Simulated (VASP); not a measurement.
A convergence study with VASP on CoAl (CsCl type): a few settings are varied, all else stays as given below, so the limit is that of these other settings. The cell's lengths are 1 % over those of the tabulated start and one atom is moved, so it is off equilibrium.

```
AlCo
1.0
    2.88860     0.00000     0.00000
    0.00000     2.88860     0.00000
    0.00000     0.00000     2.88860
Al Co
1 1
Direct
  0.50000   0.50000   0.50000
  0.02098   0.00000   0.00000
```

Method: PBE GGA, VASP's PBE PAW potentials (set 64) (plane waves; VASP 6.6.1). The last row used: ADDGRID = .TRUE., 500 eV cut-off, 14×14×14 Γ-centred mesh, first-order Methfessel-Paxton smearing of 0.10 eV, potentials Al Co.

```json
[
 {"setting": "ADDGRID = unset, ENCUT = 200, PREC = Low", "E (eV/atom)": "-5.7879", "pressure (GPa)": "-51.57", "largest force (eV/Å)": "0.329", "plane waves": "171"},
 {"setting": "ADDGRID = unset, ENCUT = 200, PREC = Normal", "E (eV/atom)": "-5.7880", "pressure (GPa)": "-51.63", "largest force (eV/Å)": "0.328", "plane waves": "171"},
 {"setting": "ADDGRID = .TRUE., ENCUT = 200, PREC = Normal", "E (eV/atom)": "-5.7880", "pressure (GPa)": "-51.62", "largest force (eV/Å)": "0.327", "plane waves": "171"},
 {"setting": "ADDGRID = unset, ENCUT = 200, PREC = Accurate", "E (eV/atom)": "-5.7836", "pressure (GPa)": "-52.11", "largest force (eV/Å)": "0.332", "plane waves": "171"},
 {"setting": "ADDGRID = .TRUE., ENCUT = 200, PREC = Accurate", "E (eV/atom)": "-5.7836", "pressure (GPa)": "-52.11", "largest force (eV/Å)": "0.332", "plane waves": "171"},
 {"setting": "ADDGRID = unset, ENCUT = 300, PREC = Low", "E (eV/atom)": "-5.9799", "pressure (GPa)": "-6.14", "largest force (eV/Å)": "0.383", "plane waves": "300"},
 {"setting": "ADDGRID = unset, ENCUT = 300, PREC = Normal", "E (eV/atom)": "-5.9800", "pressure (GPa)": "-6.19", "largest force (eV/Å)": "0.384", "plane waves": "300"},
 {"setting": "ADDGRID = .TRUE., ENCUT = 300, PREC = Normal", "E (eV/atom)": "-5.9800", "pressure (GPa)": "-6.20", "largest force (eV/Å)": "0.384", "plane waves": "300"},
 {"setting": "ADDGRID = unset, ENCUT = 300, PREC = Accurate", "E (eV/atom)": "-5.9805", "pressure (GPa)": "-6.17", "largest force (eV/Å)": "0.384", "plane waves": "300"},
 {"setting": "ADDGRID = .TRUE., ENCUT = 300, PREC = Accurate", "E (eV/atom)": "-5.9805", "pressure (GPa)": "-6.18", "largest force (eV/Å)": "0.384", "plane waves": "300"},
 {"setting": "ADDGRID = unset, ENCUT = 400, PREC = Low", "E (eV/atom)": "-5.9795", "pressure (GPa)": "-6.40", "largest force (eV/Å)": "0.382", "plane waves": "461"},
 {"setting": "ADDGRID = unset, ENCUT = 400, PREC = Normal", "E (eV/atom)": "-5.9797", "pressure (GPa)": "-6.45", "largest force (eV/Å)": "0.383", "plane waves": "461"},
 {"setting": "ADDGRID = .TRUE., ENCUT = 400, PREC = Normal", "E (eV/atom)": "-5.9797", "pressure (GPa)": "-6.45", "largest force (eV/Å)": "0.383", "plane waves": "461"},
 {"setting": "ADDGRID = unset, ENCUT = 400, PREC = Accurate", "E (eV/atom)": "-5.9797", "pressure (GPa)": "-6.44", "largest force (eV/Å)": "0.383", "plane waves": "461"},
 {"setting": "ADDGRID = .TRUE., ENCUT = 400, PREC = Accurate", "E (eV/atom)": "-5.9797", "pressure (GPa)": "-6.45", "largest force (eV/Å)": "0.383", "plane waves": "461"},
 {"setting": "ADDGRID = unset, ENCUT = 500, PREC = Low", "E (eV/atom)": "-5.9793", "pressure (GPa)": "-6.11", "largest force (eV/Å)": "0.381", "plane waves": "624"},
 {"setting": "ADDGRID = unset, ENCUT = 500, PREC = Normal", "E (eV/atom)": "-5.9795", "pressure (GPa)": "-6.16", "largest force (eV/Å)": "0.382", "plane waves": "624"},
 {"setting": "ADDGRID = .TRUE., ENCUT = 500, PREC = Normal", "E (eV/atom)": "-5.9795", "pressure (GPa)": "-6.16", "largest force (eV/Å)": "0.382", "plane waves": "624"},
 {"setting": "ADDGRID = unset, ENCUT = 500, PREC = Accurate", "E (eV/atom)": "-5.9795", "pressure (GPa)": "-6.16", "largest force (eV/Å)": "0.382", "plane waves": "624"},
 {"setting": "ADDGRID = .TRUE., ENCUT = 500, PREC = Accurate", "E (eV/atom)": "-5.9795", "pressure (GPa)": "-6.16", "largest force (eV/Å)": "0.382", "plane waves": "624"}
]
```

Left out are rungs that failed or repeat a setting and relaxations that didn't move; long series are thinned to 24 rows.

The compound is CoAl in the CsCl type structure. The cell was not relaxed at this level, it is distorted from the ideal structure. The run is not spin-polarised, so no magnetic state was tried.
